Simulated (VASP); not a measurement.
Computed with optB86b-vdW, VASP's PBE PAW potentials (set 64) (plane waves; VASP).

The input files of a VASP run:

INCAR:
```
AGGAC = 0.0
ALGO = Normal
EDIFF = 1E-7
ENCUT = 520
GGA = MK
ISIF = 2
ISMEAR = -5
LASPH = .True.
LCHARG = .True.
LEFG = .True.
LMAXMIX = 6
LORBIT = 11
LREAL = .False.
LUSE_VDW = .True.
LWAVE = .False.
NEDOS = 601
NELM = 100
PARAM1 = 0.1234
PARAM2 = 1.0
PREC = Accurate
SYSTEM = PtTe2
```

KPOINTS:
```
Regular mesh
0
G
  10 10 7
```

POSCAR:
```
PtTe2
1
    2.0367370436    -3.5277316519     0.0000000000
    2.0367370436     3.5277316519     0.0000000000
    0.0000000000     0.0000000000     5.2060035278
Te Pt
2 1
Direct
  0.3333330000   0.6666670000   0.2625390990
  0.6666670000   0.3333330000   0.7374609010
  0.0000000000   0.0000000000   0.0000000000
```

POTCAR, in this order: Te Pt (PBE.64 set). Program: vasp_std.

What VASP printed:

File OSZICAR:
```
       N       E                     dE             d eps       ncg     rms          rms(c)
DAV:   1     0.113920917459E+03    0.11392E+03   -0.94279E+03  2424   0.125E+03
DAV:   2    -0.364255650299E+01   -0.11756E+03   -0.11525E+03  3079   0.216E+02
DAV:   3    -0.793443956122E+01   -0.42919E+01   -0.42713E+01  2981   0.442E+01
DAV:   4    -0.799084588851E+01   -0.56406E-01   -0.56572E-01  3193   0.539E+00
DAV:   5    -0.799161436404E+01   -0.76848E-03   -0.76935E-03  3038   0.515E-01    0.126E+01
DAV:   6    -0.775602720891E+01    0.23559E+00   -0.25891E+00  2470   0.147E+01    0.858E+00
DAV:   7    -0.763641182731E+01    0.11962E+00   -0.62548E-01  2428   0.807E+00    0.371E+00
DAV:   8    -0.761540128151E+01    0.21011E-01   -0.68540E-02  2568   0.228E+00    0.103E+00
DAV:   9    -0.761447258585E+01    0.92870E-03   -0.93326E-03  2736   0.902E-01    0.445E-01
DAV:  10    -0.761465918596E+01   -0.18660E-03   -0.13682E-03  2771   0.275E-01    0.790E-02
DAV:  11    -0.761471663098E+01   -0.57445E-04   -0.17711E-04  2799   0.118E-01    0.527E-02
DAV:  12    -0.761471466441E+01    0.19666E-05   -0.13867E-05  2729   0.261E-02    0.326E-02
DAV:  13    -0.761469838395E+01    0.16280E-04   -0.39806E-06  2596   0.144E-02    0.748E-03
DAV:  14    -0.761468900004E+01    0.93839E-05   -0.17864E-06  2883   0.120E-02    0.178E-03
DAV:  15    -0.761468801045E+01    0.98959E-06   -0.12941E-07  1851   0.261E-03    0.818E-04
DAV:  16    -0.761468782750E+01    0.18295E-06   -0.12469E-08  1347   0.907E-04    0.546E-04
DAV:  17    -0.761468789184E+01   -0.64340E-07   -0.13689E-09  1263   0.305E-04
   1 F= -.76146879E+01 E0= -.76146879E+01  d E =0.000000E+00
```

OUTCAR:
```
------------------------ aborting loop because EDIFF is reached ----------------------------------------
  FORCE on cell =-STRESS in cart. coord.  units (eV):
  Direction    XX          YY          ZZ          XY          YZ          ZX
  --------------------------------------------------------------------------------------
  Total        0.0100856      0.0100856      0.0791912      0.0000000      0.0000000     -0.0000000
  in kB        0.2159978      0.2159978      1.6959863      0.0000000      0.0000000     -0.0000000
  external PRESSURE =       0.7093273 kB  Pullay stress =       0.0000000 kB
  volume of cell :       74.81
      direct lattice vectors                 reciprocal lattice vectors
     2.036737044 -3.527731652  0.000000000     0.245490699 -0.141734137  0.000000000
     2.036737044  3.527731652  0.000000000     0.245490699  0.141734137  0.000000000
     0.000000000  0.000000000  5.206003528     0.000000000  0.000000000  0.192085924
  FREE ENERGIE OF THE ION-ELECTRON SYSTEM (eV)
  ---------------------------------------------------
  free  energy   TOTEN  =        -7.6146878918 eV

  energy  without entropy=       -7.6146878918  energy(sigma->0) =       -7.61468789

 total charge

# of ion       s       p       d       tot
------------------------------------------
    1        1.400   1.853   0.067   3.320
    2        1.400   1.853   0.067   3.320
    3        0.659   0.598   8.082   9.339
--------------------------------------------------
tot          3.458   4.305   8.216  15.979

 Electric field gradients after diagonalization (V/A^2)
 (convention: |V_zz| > |V_xx| > |V_yy|)
----------------------------------------------------------------------
 ion       V_xx      V_yy      V_zz     asymmetry (V_yy - V_xx)/ V_zz
----------------------------------------------------------------------
   1       1.953     1.952    -3.906       0.000
   2       1.953     1.952    -3.906       0.000
   3     -58.376   -58.375   116.751       0.000
```
(Selected blocks of OUTCAR.)

### OUTCAR
```
 val. band max:        8.4788422992   @ k =  -0.0000   0.2000   0.1429

 cond. band min:       8.2287372508   @ k =   0.3000   0.3000   0.0000


 Fermi energy:         8.3445790803

 k-point     1 :       0.0000    0.0000    0.0000
  band No.  band energies     occupation
      1      -5.5466      2.00000
      2      -2.2420      2.00000
      3       1.7629      2.00000
      4       2.7944      2.00000
      5       2.7944      2.00000
      6       4.6913      2.00000
      7       4.6913      2.00000
      8       5.7015      2.00000
      9       7.8362      2.00000
     10       7.8363      2.00000
     11       9.1767     -0.08710
     12       9.1767      0.00000
     13       9.7982      0.00000
     14      11.0480      0.00000
     15      12.3162      0.00000

 k-point     2 :       0.1000   -0.0000    0.0000
  band No.  band energies     occupation
      1      -5.4429      2.00000
      2      -2.3008      2.00000
      3       1.8848      2.00000
      4       2.8505      2.00000
      5       2.8802      2.00000
      6       4.6010      2.00000
      7       4.6424      2.00000
      8       5.5722      2.00000
      9       7.1289      2.00000
     10       7.4961      2.00000
     11       8.5714      0.26837
     12       9.4613      0.00000
     13      10.0899      0.00000
     14      11.7235      0.00000
     15      12.7990      0.00000

 k-point     3 :       0.2000   -0.0000    0.0000
  band No.  band energies     occupation
      1      -5.1421      2.00000
      2      -2.4640      2.00000
      3       2.2310      2.00000
      4       3.0054      2.00000
      5       3.1070      2.00000
      6       4.1823      2.00000
      7       4.5361      2.00000
      8       5.1795      2.00000
      9       6.3137      2.00000
     10       6.8458      2.00000
     11       7.6839      2.17481
     12       9.9541      0.00000
     13      10.0319      0.00000
     14      12.2700      0.00000
     15      13.2325      0.00000
...
```

For a metal the tetrahedron method with Blöchl corrections gives inexact stress and forces. Unless said otherwise, spin-orbit coupling is left out, though it shifts the bands of the heavy elements here.

The compound is PtTe2 in the 1T layered structure. It was relaxed first.
